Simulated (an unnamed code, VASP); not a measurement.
# P (blue phosphorene bilayer, AA'): VASP beside the unnamed code, part 2 of 2

One calculation is typed for both programs; each brings its own data sets. How far apart do they land? Of the first pair: The structure shown is the start of the unnamed-code relaxation below; VASP solves that cell, so the two are compared at the walk's first step.

VASP 6.6.1 and the unnamed code.

So far: Set-up; the unnamed code: relaxation, PBE with D3(BJ); VASP: single point, PBE with D3(BJ), start cell, pair 1.

## Step 3: VASP: single point, PBE with D3(BJ), start cell, pair 1 (continued)

Level of this step: PBE with D3(BJ); plane waves and PAW (P) (VASP).

Numbers of over 12 decimals in the logs are rounded to 6 here.

OUTCAR, selected parts (step 3):

```text
ion  position               nearest neighbor table
   1  0.667  0.333  0.256-   2 2.26   2 2.26   2 2.26
   2  0.333  0.667  0.291-   1 2.26   1 2.26   1 2.26
   3  0.333  0.667  0.382-   4 2.26   4 2.26   4 2.26
   4  0.667  0.333  0.418-   3 2.26   3 2.26   3 2.26

  LATTYP: Found a hexagonal cell.
 ALAT       =     3.2800000000
 C/A-ratio  =    10.7195121951

 Subroutine GETGRP returns: Found 12 space group operations
 (whereof  6 operations were pure point group operations)

The static configuration has the point symmetry C_3v.
 The point group associated with its full space group is D_3h.

 Found     19 irreducible k-points:

   k-points           NKPTS =     19   k-points in BZ     NKDIM =     19   number of bands    NBANDS=     16

   dimension x,y,z NGX =    24 NGY =   24 NGZ =  240
   dimension x,y,z NGXF=    48 NGYF=   48 NGZF=  480

   ENCUT  =  400.0 eV  29.40 Ry    5.42 a.u.   5.35  5.35 57.34*2*pi/ulx,y,z

   NELECT =      20.0000    total number of electrons

 k-points in reciprocal lattice and weights: Automatic mesh
   0.00000000  0.00000000  0.00000000       0.007
   0.08333333  0.00000000  0.00000000       0.042
   0.16666667  0.00000000  0.00000000       0.042
   0.25000000  0.00000000  0.00000000       0.042
   0.33333333  0.00000000  0.00000000       0.042
   0.41666667  0.00000000  0.00000000       0.042
   0.50000000  0.00000000  0.00000000       0.021
   0.08333333  0.08333333  0.00000000       0.042
   0.16666667  0.08333333  0.00000000       0.083
[...]
0.33333333  0.25000000  0.00000000       0.083
   0.33333333  0.33333333  0.00000000       0.014

 dipolmoment           0.000000      0.000000      0.000002 electrons x Angstroem

 average (electrostatic) potential at core
       1 -91.6033       2 -91.5879       3 -91.5879       4 -91.6033

 E-fermi :  -2.2542

 k-point     1 :       0.0000    0.0000    0.0000
  band No.  band energies     occupation
    ...
      6      -3.6939      2.00000
      7      -3.6939      2.00000
      8      -3.6340      2.00000
      9      -3.6340      2.00000
     10      -2.8515      1.99999
     11       0.2218      0.00000
     12       0.2808      0.00000
     13       0.2808      0.00000
     14       0.3495      0.00000
     15       0.4275      0.00000
    ...

 k-point     2 :       0.0833    0.0000    0.0000
  band No.  band energies     occupation
    ...
      6      -4.5554      2.00000
      7      -4.5092      2.00000
      8      -3.9430      2.00000
      9      -3.8813      2.00000
     10      -2.7959      1.99996
     11      -0.0437      0.00000
     12       0.1299      0.00000
     13       0.5860      0.00000
     14       0.7505      0.00000
     15       1.0744      0.00000
    ...

 k-point     3 :       0.1667    0.0000    0.0000
  band No.  band energies     occupation
    ...
      6      -6.0667      2.00000
      7      -4.5184      2.00000
      8      -4.4802      2.00000
      9      -4.4160      2.00000
     10      -2.6952      1.99970
     11      -0.7535      0.00000
     12      -0.4973      0.00000
     13       1.1798      0.00000
     14       1.4142      0.00000
     15       1.9884      0.00000
    ...

 Edisp (eV)   -1.06367

  Total      -0.95362    -0.95362     1.75910    -0.00000     0.00000     0.00000
  in kB      -4.66402    -4.66402     8.60347    -0.00000     0.00000     0.00000
  external pressure =       -0.24 kB  Pullay stress =        0.00 kB

  energy-cutoff  :      400.00
  volume of cell :      327.59
      direct lattice vectors                 reciprocal lattice vectors
     3.280000000  0.000000000  0.000000000     0.304878049  0.176021444  0.000000000
    -1.640000000  2.840563000  0.000000000     0.000000000  0.352042887  0.000000000
     0.000000000  0.000000000 35.160000000     0.000000000  0.000000000  0.028441411

 POSITION                                       TOTAL-FORCE (eV/Angst)
 -----------------------------------------------------------------------------------
      1.64000      0.94685      9.00000         0.000000     -0.000000     -0.014304
      0.00000      1.89371     10.24000        -0.000000      0.000000     -0.526662
      0.00000      1.89371     13.44000        -0.000000      0.000000      0.526662
      1.64000      0.94685     14.68000         0.000000     -0.000000      0.014304
 -----------------------------------------------------------------------------------
    total drift:                               -0.000000     -0.000002      0.000032

  FREE ENERGIE OF THE ION-ELECTRON SYSTEM (eV)
  ---------------------------------------------------
  free  energy   TOTEN  =       -22.2743953262 eV

  energy  without entropy=      -22.2743250777  energy(sigma->0) =      -22.27436020

 vacuum level on the upper side and lower side of the slab         2.670         2.670

 total charge
# of ion       s       p       d       tot
------------------------------------------
    1        1.097   1.351   0.000   2.449
    2        1.104   1.357   0.000   2.461
    3        1.104   1.357   0.000   2.461
    4        1.097   1.351   0.000   2.449
--------------------------------------------------
tot          4.402   5.416   0.000   9.818

[... 3 further parts left out ...]
```

## Step 4: Comparison

Known differences besides the potentials themselves: the unnamed code cuts the interaction across the vacuum, VASP repeats the sheet with a dipole correction (LDIPOL); the cutoff is 420 eV in the unnamed code and 400 eV in VASP. Total energies have different zeros and are not compared.

Forces (eV/Å; atoms numbered as in POSCAR):

| atom | unnamed code x, y, z | VASP x, y, z |
| --- | --- | --- |
| P1 | 0.000, 0.000, -0.099 | 0.000, 0.000, -0.014 |
| P2 | 0.000, 0.000, -0.438 | 0.000, 0.000, -0.527 |
| P3 | 0.000, 0.000, 0.438 | 0.000, 0.000, 0.527 |
| P4 | 0.000, 0.000, 0.099 | 0.000, 0.000, 0.014 |

The forces differ by 50 meV/Å r.m.s., which is 23.2 % of the r.m.s. force of 0.215 eV/Å (both taken over all components). Where the cell holds vacuum, a pressure given here is an average over it and none of the material.

## Step 5: unnamed code: relaxation, PBE with D3(BJ)

This run makes the geometry at which the two programs are then compared.

The structure compared here is the end of the unnamed-code relaxation.

This is the run of step 2 again, met here at its other cell.

## Step 6: VASP: single point, PBE with D3(BJ), relaxed cell, pair 2

The same cell, functional, mesh and smearing now go to VASP, with its own data sets.

File INCAR:

```
SYSTEM = P
PREC = Accurate
ENCUT = 400
EDIFF = 1E-06
NELM = 120
ISMEAR = -1
SIGMA = 0.05
LREAL = .FALSE.
ALGO = Normal
GGA = PE
IVDW = 12
NBANDS = 16
LORBIT = 11
LWAVE = .FALSE.
LCHARG = .FALSE.
ISIF = 2
LDIPOL = .TRUE.
IDIPOL = 3
DIPOL = 0.5 0.5 0.337
LVHAR = .TRUE.
LASPH = .TRUE.
GGA_COMPAT = .FALSE.
EFERMI = MIDGAP
NELMDL = -8
```

File POSCAR:

```
P
1.0
    3.2504088881      0.0000000000      0.0000000000
   -1.6252044440      2.8149366698      0.0000000000
    0.0000000000      0.0000000000     35.1599999969
P
4
Direct
    0.6666666667      0.3333333333      0.2455513929
    0.3333333333      0.6666666667      0.2809942297
    0.3333333333      0.6666666667      0.3924983756
    0.6666666667      0.3333333333      0.4279412124
```

File KPOINTS:

```
Automatic mesh
0
Gamma
12 12 1
0 0 0
```

The projector-augmented-wave data sets are P (PBE family, release 64).

On the command line:

```bash
$ mpirun -np 1 vasp_std
```

The program printed:

```text
[... set-up lines as in an earlier step ...]
 entering main loop
       N       E                     dE             d eps       ncg     rms          rms(c)
DAV:   1     0.123796596922E+03    0.12380E+03   -0.55811E+03   608   0.710E+02
DAV:   2    -0.848038181451E+01   -0.13228E+03   -0.12443E+03   920   0.149E+02
DAV:   3    -0.213744547085E+02   -0.12894E+02   -0.12847E+02   840   0.574E+01
DAV:   4    -0.216263877487E+02   -0.25193E+00   -0.25149E+00   888   0.998E+00
[...]
DAV:  22    -0.214291615479E+02   -0.42396E-05   -0.71941E-08   544   0.859E-04    0.299E-04
DAV:  23    -0.214291628082E+02   -0.12603E-05   -0.23994E-08   504   0.489E-04    0.380E-04
DAV:  24    -0.214291636954E+02   -0.88718E-06   -0.17890E-08   504   0.388E-04
   1 F= -.22420303E+02 E0= -.22420303E+02  d E =-.546630E-07
```

OUTCAR, selected parts (step 6):

```text
 Edisp (eV)   -0.99114

  Total      -0.16070    -0.16070    -0.22080    -0.00000     0.00000     0.00000
  in kB      -0.80033    -0.80033    -1.09966    -0.00000     0.00000     0.00000
  external pressure =       -0.90 kB  Pullay stress =        0.00 kB

 POSITION                                       TOTAL-FORCE (eV/Angst)
 -----------------------------------------------------------------------------------
      1.62520      0.93831      8.63359         0.000000     -0.000000      0.086657
     -0.00000      1.87662      9.87976        -0.000000      0.000000     -0.087581
     -0.00000      1.87662     13.80024        -0.000000      0.000000      0.087581
      1.62520      0.93831     15.04641         0.000000     -0.000000     -0.086657
 -----------------------------------------------------------------------------------
    total drift:                               -0.000000     -0.000000      0.000069

  FREE ENERGIE OF THE ION-ELECTRON SYSTEM (eV)
  ---------------------------------------------------
  free  energy   TOTEN  =       -22.4203034249 eV

  energy  without entropy=      -22.4203033702  energy(sigma->0) =      -22.42030340

[... 1 part as in an earlier step ...]

[... 2 further parts left out ...]
[key lines of the parts left out:]
E-fermi :  -2.3810
```

## Step 7: Comparison

The two programs side by side:

| quantity | unnamed code | VASP | difference |
| --- | --- | --- | --- |
| gap on the k mesh (eV) | 1.522 | 1.563 | -0.040 |

Forces (eV/Å; atoms numbered as in POSCAR):

| atom | unnamed code x, y, z | VASP x, y, z |
| --- | --- | --- |
| P1 | 0.000, 0.000, -0.002 | 0.000, 0.000, 0.087 |
| P2 | 0.000, 0.000, 0.002 | 0.000, 0.000, -0.088 |
| P3 | 0.000, 0.000, -0.002 | 0.000, 0.000, 0.088 |
| P4 | 0.000, 0.000, 0.002 | 0.000, 0.000, -0.087 |

The forces differ by 51 meV/Å r.m.s., where the r.m.s. force is 0.001 eV/Å in the unnamed code and 0.050 eV/Å in VASP: the atoms lie near their places of rest in the unnamed code, so a percentage would say little (all taken over all components). A gap on the mesh is an upper bound, since the band edges may lie between its points. Where the cell holds vacuum, a pressure given here is an average over it and none of the material.

## Step 8: Outcome

```yaml
r_m_s_force_difference_single_point_pbe_with_d3_bj_start_cell_pair_1: 23 % of the r.m.s. force
r_m_s_force_difference_single_point_pbe_with_d3_bj_relaxed_cell_pair_2: 51 meV/Å
difference_in_gap_on_the_k_mesh_single_point_pbe_with_d3_bj_relaxed_cell_pair_2: -0.040 eV
```

**Reading.** The r.m.s. force difference is 23 % of the r.m.s. force (single point, PBE with D3(BJ), start cell, pair 1), beyond the 3 % picked in this series as the mark of a large difference. What causes the difference of the single point, PBE with D3(BJ), start cell, pair 1 pair stays open here. What causes the difference of the single point, PBE with D3(BJ), relaxed cell, pair 2 pair stays open here. Such differences can come from data sets, numerical settings and the points named under the comparisons, not from the functional's error against experiment.

[Lines on the potential files, build, host, timing and source positions are cut from VASP's logs without a mark.]

[Logs are printed without paths, hosts, clocks, repeated set-up lines and the standing remarks that a program may print on its own settings, such as how far it seeks lower states.]

[Hosts, paths, dates, database ids (printed as entryN), source tags and the programs' standing remarks are cut or masked in the printed files.]

[VASP runs that did not converge can be left out without a line of their own.]
